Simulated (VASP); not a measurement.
Level of theory: PBE GGA with D3 dispersion (Becke-Johnson damping), VASP's PBE PAW potentials (set 64) (plane waves; VASP).

A VASP calculation is set up with these files.

**INCAR**
```
# general
SYSTEM  = PbI2
PREC    = Accurate
ENCUT   = 520   # plane-wave cut-off (eV)
LREAL   = .False.   # projection in real space or not
LASPH   = .True.   # aspherical one-centre terms
ICHARG  = 11

# electronic loop
EDIFF   = 1E-7
NELM    = 100   # most electronic steps
ALGO    = Normal   # blocked Davidson
LMAXMIX = 4   # l cut-off of mixed one-centre charges

# smearing
ISMEAR  = 0   # Gaussian
SIGMA   = 0.05   # width (eV)

# functional
GGA     = PE   # PBE
IVDW    = 12

# output
LWAVE   = .False.
LCHARG  = .False.
LORBIT  = 11
```

### KPOINTS
```
k-points along high-symmetry lines
10
Line-mode
Reciprocal
  0.000000   0.000000   0.000000 ! GAMMA
  0.500000  -0.000000   0.000000 ! M

  0.500000  -0.000000   0.000000 ! M
  0.333333   0.333333   0.000000 ! K

  0.333333   0.333333   0.000000 ! K
  0.000000   0.000000   0.000000 ! GAMMA

  0.000000   0.000000   0.000000 ! GAMMA
  0.000000   0.000000   0.500000 ! A

  0.000000   0.000000   0.500000 ! A
  0.500000  -0.000000   0.500000 ! L

  0.500000  -0.000000   0.500000 ! L
  0.333333   0.333333   0.500000 ! H

  0.333333   0.333333   0.500000 ! H
  0.000000   0.000000   0.500000 ! A

  0.500000  -0.000000   0.500000 ! L
  0.500000  -0.000000   0.000000 ! M

  0.333333   0.333333   0.500000 ! H
  0.333333   0.333333   0.000000 ! K
```

File POSCAR:
```
PbI2
13.9718460
  0.1628774569  -0.2821120421   0.0000000000
  0.1628774569   0.2821120421   0.0000000000
  0.0000000000   0.0000000000   0.5000000068
Pb I
1 2
Cart
  0.1628774569  -0.2821120421   0.0000000000
  0.1628774569   0.0940375354   0.1355344127
  0.1628774569  -0.0940375354   0.3644655941
```

POTCAR, in this order: Pb_d I (PBE.64 set). Program: vasp_std. Read from the step before: CHGCAR.

What VASP printed:

OUTCAR:
```
 ion  position               nearest neighbor table
   1  0.000  0.000  0.000-   2 3.24   3 3.24   3 3.24   2 3.24   3 3.24   2 3.24
   2  0.333  0.667  0.271-   1 3.24   1 3.24   1 3.24
   3  0.667  0.333  0.729-   1 3.24   1 3.24   1 3.24
  LATTYP: Found a hexagonal cell.
 ALAT       =     4.5513976270
 C/A-ratio  =     1.5348962379
 Subroutine PRICEL returns:
 Original cell was already a primitive cell.
 Subroutine GETGRP returns: Found 12 space group operations
The static configuration has the point symmetry D_3d.
The dynamic configuration has the point symmetry D_3d.
 Subroutine INISYM returns: Found 12 space group operations
   k-points           NKPTS =     90   k-points in BZ     NKDIM =     90   number of bands    NBANDS=     18
   number of dos      NEDOS =    301   number of ions     NIONS =      3
   total plane-waves  NPLWV =  69984
   dimension x,y,z NGX =    36 NGY =   36 NGZ =   54
   dimension x,y,z NGXF=    72 NGYF=   72 NGZF=  108
   ions per type =               1   2
   PREC   = accura    normal or accurate (medium, high low for compatibility)
   ISTART =      0    job   : 0-new  1-cont  2-samecut
   ICHARG =     11    charge: 1-file 2-atom 10-const
   ISPIN  =      1    spin polarized calculation?
   LNONCOLLINEAR =      F non collinear calculations
   LSORBIT =      F    spin-orbit coupling
   INIWAV =      1    electr: 0-lowe 1-rand  2-diag
   ENCUT  =  520.0 eV  38.22 Ry    6.18 a.u.   8.46  8.46 12.99*2*pi/ulx,y,z
   NELM   =    100;   NELMIN=  2; NELMDL= -5     # of ELM steps
   EDIFF  = 0.1E-06   stopping-criterion for ELM
   LREAL  =      F    real-space projection
   NLSPLINE    = F    spline interpolate recip. space projectors
   LMAXMIX     =    4 max onsite mixed and CHGCAR
   VOSKOWN=      0    Vosko Wilk Nusair interpolation
   EDIFFG = 0.1E-05   stopping-criterion for IOM
   NSW    =      0    number of steps for IOM
   NBLOCK =      1;   KBLOCK =      1    inner block; outer block
   IBRION =     -1    ionic relax: 0-MD 1-quasi-New 2-CG
   NFREE  =      0    steps in history (QN), initial steepest desc. (CG)
   ISIF   =      2    stress and relaxation
   ISYM   =      2    0-nonsym 1-usesym 2-fastsym
   TEIN   =    0.0    initial temperature
   TEBEG  =    0.0;   TEEND  =   0.0 temperature during run
   SMASS  =  -3.00    Nose mass-parameter (am)
   PSTRESS=    0.0 pullay stress
   NELECT =      28.0000    total number of electrons
   EFERMI =   0.00;   METHOD = LEGACY
   ISMEAR =     0;   SIGMA  =   0.05  broadening in eV -4-tet -1-fermi 0-gaus
   IALGO  =     38    algorithm
   LDIAG  =      T    sub-space diagonalisation (order eigenvalues)
   IMIX   =      4    mixing-type and parameters
     AMIX     =   0.40;   BMIX     =  1.00
     AMIX_MAG =   1.60;   BMIX_MAG =  1.00
     AMIN     =   0.10
   GGA     = PE    functional components
   VOSKOWN =     0    Vosko Wilk Nusair interpolation
   LHFCALC =     F    Hartree Fock is set to
   LHFONE  =     F    Hartree Fock one center treatment
   AEXX    =    0.0000 exact exchange contribution
   IVDW    =    12    specifies the selected vdW correction
   LEPSILON=     F    determine dielectric tensor
   LRPA    =     F    only Hartree local field effects (RPA)
  energy-cutoff  :      520.00
  volume of cell :      125.33
      direct lattice vectors                 reciprocal lattice vectors
     2.275698745 -3.941626007  0.000000000     0.219712737 -0.126851203  0.000000000
     2.275698745  3.941626007  0.000000000     0.219712737  0.126851203  0.000000000
     0.000000000  0.000000000  6.985923095     0.000000000  0.000000000  0.143145006
 k-point     1 :   0.0000 0.0000 0.0000  plane waves:    3391
 k-point     2 :   0.0556 0.0000 0.0000  plane waves:    3405
 k-point     3 :   0.1111 0.0000 0.0000  plane waves:    3403
 k-point     4 :   0.1667 0.0000 0.0000  plane waves:    3391
 k-point     5 :   0.2222 0.0000 0.0000  plane waves:    3385
 k-point     6 :   0.2778 0.0000 0.0000  plane waves:    3381
 k-point     7 :   0.3333 0.0000 0.0000  plane waves:    3374
 k-point     8 :   0.3889 0.0000 0.0000  plane waves:    3370
...
```

OSZICAR:
```
       N       E                     dE             d eps       ncg     rms          rms(c)
DAV:   1     0.235002614845E+03    0.23500E+03   -0.12004E+04  3240   0.137E+03
DAV:   2     0.136744547430E+02   -0.22133E+03   -0.21598E+03  3788   0.328E+02
DAV:   3    -0.735335735400E+01   -0.21028E+02   -0.20418E+02  4226   0.109E+02
DAV:   4    -0.810597903830E+01   -0.75262E+00   -0.75153E+00  4200   0.247E+01
DAV:   5    -0.812300669197E+01   -0.17028E-01   -0.17024E-01  4080   0.327E+00
DAV:   6    -0.812347741583E+01   -0.47072E-03   -0.47071E-03  4406   0.528E-01
DAV:   7    -0.812348303537E+01   -0.56195E-05   -0.56196E-05  4134   0.605E-02
DAV:   8    -0.812348313723E+01   -0.10186E-06   -0.10181E-06  4366   0.849E-03
DAV:   9    -0.812348313814E+01   -0.90904E-09   -0.91893E-09  2520   0.884E-04
   1 F= -.90351532E+01 E0= -.90351532E+01  d E =-.756428E-14
```

OUTCAR:
```
 val. band max:        2.7476449145   @ k =   0.0000   0.0000   0.5000

 cond. band min:       4.9333217443   @ k =   0.0000   0.0000   0.5000



 k-point     1 :       0.0000    0.0000    0.0000
  band No.  band energies     occupation
      1     -13.4627      2.00000
      2     -13.4627      2.00000
      3     -13.4482      2.00000
      4     -13.4421      2.00000
      5     -13.4421      2.00000
      6      -9.4873      2.00000
      7      -8.7525      2.00000
      8      -4.2786      2.00000
      9       1.5090      2.00000
     10       1.7339      2.00000
     11       1.7339      2.00000
     12       1.7847      2.00000
     13       1.7847      2.00000
     14       1.9605      2.00000
     15       5.2224      0.00000
     16       6.0491      0.00000
     17       6.0491      0.00000
     18       9.1449      0.00000

 k-point     2 :       0.0556    0.0000    0.0000
  band No.  band energies     occupation
      1     -13.4637      2.00000
      2     -13.4623      2.00000
      3     -13.4478      2.00000
      4     -13.4425      2.00000
      5     -13.4420      2.00000
      6      -9.4733      2.00000
      7      -8.7459      2.00000
      8      -4.2844      2.00000
      9       1.2159      2.00000
     10       1.6145      2.00000
     11       1.6244      2.00000
     12       1.8732      2.00000
     13       1.9806      2.00000
     14       2.0672      2.00000
     15       5.2988      0.00000
     16       5.9648      0.00000
     17       6.0680      0.00000
     18       9.3015      0.00000

 k-point     3 :       0.1111    0.0000    0.0000
  band No.  band energies     occupation
      1     -13.4665      2.00000
      2     -13.4609      2.00000
      3     -13.4468      2.00000
      4     -13.4434      2.00000
      5     -13.4418      2.00000
      6      -9.4319      2.00000
      7      -8.7274      2.00000
      8      -4.3032      2.00000
      9       0.8374      2.00000
     10       1.3756      2.00000
...
```

The density is held fixed in this step, so its total energy and stress have no physical meaning. Unless said otherwise, spin-orbit coupling is left out, though it shifts the bands of the heavy elements here.

The compound is PbI2 in the 1T layered structure. It was relaxed first.
